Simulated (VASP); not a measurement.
Computed with LDA (Ceperley-Alder, Perdew-Zunger), VASP's LDA PAW potentials (set 64) (plane waves; VASP).

Gaps are without spin-orbit coupling.

Q: Order these relaxed crystals by band gap, smallest first: RuSi, P2_13 (198); K2Se, Fm-3m (225); MgZnS2, P-4m2 (115); BeSe, F-43m (216).

A: RuSi, P2_13 (198) (0.22 eV), K2Se, Fm-3m (225) (2.07 eV), BeSe, F-43m (216) (2.40 eV), MgZnS2, P-4m2 (115) (2.62 eV)
